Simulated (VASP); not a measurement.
# BeTlCl2 (C2/m) in VASP: relaxation of cell and atoms with PBE

Aim: the relaxation of cell and atoms of BeTlCl2 with PBE.

Everything below comes from runs of VASP 6.6.1. Logs are shortened: lines on timing, memory, paths and dates and some standing lists are left out, and cuts for length are marked.

## (1) The structure

The structure is monoclinic, space group C2/m (No. 12). The conventional cell has a = 6.480 Å, b = 3.714 Å, c = 8.950 Å, α = 90.00°, β = 90.59°, γ = 90.00°. Be (site symmetry 2/m) is surrounded by 6 Cl at 2.41 to 2.43 Å. Tl (site symmetry 2/m) is surrounded by 2 Cl at 3.56 Å and 6 Tl at 3.71 to 3.73 Å. Cl (site symmetry m) has 3 Be at 2.41 to 2.43 Å as nearest neighbours.

The cell was built by a generator and needn't be a form met in nature.

## (2) Relaxation of cell and atoms, PBE

INCAR

```
SYSTEM = BeTlCl2
ALGO = Normal
EDIFF = 1E-6
EDIFFG = -0.01
ENCUT = 600
GGA = PE
IBRION = 2
ISIF = 3
ISMEAR = 0
LASPH = .True.
LCHARG = .False.
LREAL = .False.
LWAVE = .False.
NELM = 80
NSW = 40
PREC = Accurate
SIGMA = 0.05
```

KPOINTS

```
k-points
0
Gamma
  8 8 3
  0 0 0
```

POSCAR

```
BeTlCl2
1.0
    3.2400178500     -1.8569568100      0.0000000000
    3.2400178500      1.8569568100      0.0000000000
   -0.0917224900      0.0000000000      8.9499850500
Be Tl Cl
1 1 2
Direct
    0.0000000000      0.0000000000      0.0000000000
    0.5000000000      0.5000000000      0.5000000000
    0.3323970100      0.3323970100      0.8771359900
    0.6676029900      0.6676029900      0.1228640100
```

Potentials or basis: VASP PAW PBE potentials, release 64 (Be, Tl_d, Cl).

Run with:

```console
cat potpaw_PBE.64/Be/POTCAR potpaw_PBE.64/Tl_d/POTCAR potpaw_PBE.64/Cl/POTCAR > POTCAR
mpirun -np 1 vasp_std > vasp.out
```

OUTCAR:

```text
SYSTEM = BeTlCl2
   EDIFF = 1E-6
   EDIFFG = -0.01
   ENCUT = 600
   GGA = PE
   IBRION = 2
   ISIF = 3
   ISMEAR = 0
   LASPH = .True.
   LREAL = .False.
   NELM = 80
   NSW = 40
   PREC = Accurate

 ion  position               nearest neighbor table
   1  0.000  0.000  0.000-   4 2.41   4 2.41   3 2.41   3 2.41   3 2.43   4 2.43
   2  0.500  0.500  0.500-
   3  0.332  0.332  0.877-   1 2.41   1 2.41   1 2.43
   4  0.668  0.668  0.123-   1 2.41   1 2.41   1 2.43

  LATTYP: Found a base centered monoclinic cell.
 ALAT       =     6.4800357000
 B/A-ratio  =     0.5731316604
 C/A-ratio  =     1.3812354520
 COS(beta)  =    -0.0102478019

  Lattice vectors:

 A1 = (   3.2400178500,  -1.8569568100,   0.0000000000)
 A2 = (   3.2400178500,   1.8569568100,   0.0000000000)
 A3 = (  -0.0917224900,   0.0000000000,   8.9499850500)

Analysis of symmetry for initial positions (statically):
=====================================================================
 Subroutine PRICEL returns:
 Original cell was already a primitive cell.

 Routine SETGRP: Setting up the symmetry group for a
 base centered monoclinic supercell.

 Subroutine GETGRP returns: Found  4 space group operations
 (whereof  4 operations were pure point group operations)
 out of a pool of  4 trial point group operations.

The static configuration has the point symmetry C_2h.

Analysis of symmetry for dynamics (positions and initial velocities):
=====================================================================
 Subroutine PRICEL returns:
 Original cell was already a primitive cell.

 Routine SETGRP: Setting up the symmetry group for a
 base centered monoclinic supercell.

 Subroutine GETGRP returns: Found  4 space group operations
 (whereof  4 operations were pure point group operations)
 out of a pool of  4 trial point group operations.

The dynamic configuration has the point symmetry C_2h.

 Subroutine INISYM returns: Found  4 space group operations
 (whereof  4 operations are pure point group operations),
 and found     1 'primitive' translations

----------------------------------------------------------------------------------------

                                     Primitive cell

  volume of cell :     107.6965

  direct lattice vectors                    reciprocal lattice vectors
     3.240017850 -1.856956810  0.000000000     0.154320137 -0.269257743  0.001581525
     3.240017850  1.856956810  0.000000000     0.154320137  0.269257743  0.001581525
    -0.091722490  0.000000000  8.949985050     0.000000000  0.000000000  0.111732030
[... 115 lines left out ...]
   AEXX    =    0.0000 exact exchange contribution
   IVDW    =     0    specifies the selected vdW correction
   LEPSILON=     F    determine dielectric tensor
   LRPA    =     F    only Hartree local field effects (RPA)
 conjugate gradient relaxation of ions
 non-spin polarized calculation
 Gauss-broadening in eV      SIGMA  =   0.05
  energy-cutoff  :      600.00
  volume of cell :      107.70
 maximum number of plane-waves:      3621
 NGX is ok and might be reduce to    30
   NGX = 15   NGY = 15   NGZ = 35

--------------------------------------- Ionic step        1  -------------------------------------------

 number of electron      29.0000004 magnetization

 Free energy of the ion-electron system (eV)
  ---------------------------------------------------
  ext. energy  EPLUGINS =         0.00000000
  ---------------------------------------------------
  free energy    TOTEN  =       -11.86136880 eV

  energy without entropy =      -11.86062748  energy(sigma->0) =      -11.86099814

------------------------ aborting loop because EDIFF is reached ----------------------------------------

  FORCE on cell =-STRESS in cart. coord.  units (eV):
  Direction    XX          YY          ZZ          XY          YZ          ZX
  --------------------------------------------------------------------------------------
  -------------------------------------------------------------------------------------
  Total       -4.4375236     -4.6080960      1.4936369      0.0000000      0.0000000     -0.0074870
  in kB      -66.0160828    -68.5536511     22.2205137      0.0000000      0.0000000     -0.1113825
  external PRESSURE =     -37.4497401 kB  Pullay stress =       0.0000000 kB
[... 95 lines left out ...]
  FREE ENERGIE OF THE ION-ELECTRON SYSTEM (eV)
  ---------------------------------------------------
  free  energy   TOTEN  =       -12.5501585217 eV

  energy  without entropy=      -12.5474990934  energy(sigma->0) =      -12.54882881

[... ionic steps 4 to 21 ...]

--------------------------------------- Ionic step       22  -------------------------------------------

 number of electron      28.9999991 magnetization

------------------------ aborting loop because EDIFF is reached ----------------------------------------
[... 71 lines left out ...]
--------------------------------------- Ionic step       24  -------------------------------------------

 number of electron      28.9999990 magnetization

 Free energy of the ion-electron system (eV)
  ---------------------------------------------------
  ext. energy  EPLUGINS =         0.00000000
  ---------------------------------------------------
  free energy    TOTEN  =       -12.75267440 eV

  energy without entropy =      -12.75041524  energy(sigma->0) =      -12.75154482

 E-fermi :   3.4831     XC(G=0):  -7.7998

 val. band max:        3.4599871575   @ k =   0.2500   0.1250   0.3333
 cond. band min:       3.4835556882   @ k =  -0.1250   0.1250   0.0000
 fundamental gap:      0.0235685307
 Fermi energy:         3.4831307677

 k-point     1 :       0.0000    0.0000    0.0000
  band No.  band energies     occupation
      1     -15.4454      2.00000
      2     -14.2526      2.00000
      3      -8.5315      2.00000
      4      -8.2477      2.00000
      5      -8.2437      2.00000
      6      -7.8951      2.00000
[... 481 lines left out ...]
      5      -8.1082      2.00000
      6      -7.9387      2.00000
[... 10 lines left out ...]
     17       7.4543      0.00000
     18       7.5242      0.00000

 [... further k-points ...]

------------------------ aborting loop because EDIFF is reached ----------------------------------------

  FORCE on cell =-STRESS in cart. coord.  units (eV):
  Direction    XX          YY          ZZ          XY          YZ          ZX
  --------------------------------------------------------------------------------------
  -------------------------------------------------------------------------------------
  Total       -0.0152550     -0.0136624     -0.0088261      0.0000000      0.0000000     -0.0142482
  in kB       -0.2198342     -0.1968844     -0.1271899      0.0000000      0.0000000     -0.2053264
  external PRESSURE =      -0.1813028 kB  Pullay stress =       0.0000000 kB
[... 19 lines left out ...]
  FREE ENERGIE OF THE ION-ELECTRON SYSTEM (eV)
  ---------------------------------------------------
  free  energy   TOTEN  =       -12.7526743980 eV

  energy  without entropy=      -12.7504152422  energy(sigma->0) =      -12.75154482

 reached required accuracy - stopping structural energy minimisation
```

Wall time 26 min (1 thread of Intel Xeon Platinum 8375C at 2.90GHz (Ice Lake), shared host); peak memory 0.36 GiB.

Results:

```
Free energy                            : -12.7527 eV
Relaxed volume                         : 27.79 Å³/atom
Relaxed cell                           : a = 3.277 Å, b = 3.277 Å, c = 11.951 Å, α = 89.81°, β = 89.81°, γ = 60.06°
Space group after relaxing (to 0.05 Å) : C2/m (No. 12)
Energy gained by relaxing              : 222.8 meV/atom
Ionic steps                            : 24
Pressure after relaxing                : 0.0 GPa
Largest force after relaxing           : 0.008 eV/Å
Band gap on the k mesh                 : none (metal or under the smearing width)
```

Forces on the atoms (eV/Å):
```
Be   0.000  0.000  0.000
Tl   0.000  0.000  0.000
Cl   0.008  0.000 -0.001
Cl  -0.008  0.000  0.001
```

The path:
```
step  energy change (eV)  largest force (eV/Å)  pressure (GPa)  volume (Å³)
   1              0.0000                0.4389           -3.74       107.70
   2             -0.4654                0.5414           -1.77        98.00
   3             -0.6888                0.5859            1.41        89.62
   4             -0.7019                0.5873            3.16        86.27
   5             -0.7696                0.5583            0.86        89.17
   6             -0.7799                0.2790            1.35        88.41
   7             -0.8034                0.2935            0.22        91.23
   8             -0.8083                0.3037           -0.53        93.44
   9             -0.8279                0.1530           -0.24        94.30
  10             -0.8471                0.2200            0.54        96.15
  11             -0.8639                0.1104            0.36        97.79
  12             -0.8801                0.1112            0.11       101.22
  13             -0.8806                0.1509            0.08       101.84
  14             -0.8841                0.1115            0.06       103.10
  15             -0.8895                0.0341            0.04       106.90
  16             -0.8896                0.0636            0.04       107.83
  17             -0.8910                0.0135           -0.09       110.02
  18             -0.8911                0.0221           -0.10       110.34
  19             -0.8909                0.0420           -0.13       110.97
  20             -0.8907                0.0022            0.12       112.02
  21             -0.8911                0.0245           -0.04       111.37
  22             -0.8912                0.0265            0.04       111.05
  23             -0.8913                0.0109            0.01       111.15
  24             -0.8913                0.0077           -0.02       111.18
```

Final structure:
```
CELL_PARAMETERS angstrom
2.83675 -1.63969 0.01655
2.83675 1.63969 0.01655
-0.02409 0.00000 11.95110
ATOMIC_POSITIONS crystal
Be 0.00000 0.00000 0.00000
Tl 0.50000 0.50000 0.50000
Cl 0.33333 0.33333 0.89504
Cl 0.66667 0.66667 0.10496
```

Caveat: this functional lacks dispersion, which binds the layers, so the pressure and a relaxed spacing across them are unreliable; an odd number of electrons without spin polarisation forces a metal; a magnetic or distorted state may lie lower. The run has no spin-orbit coupling, so splittings on Tl are missing.
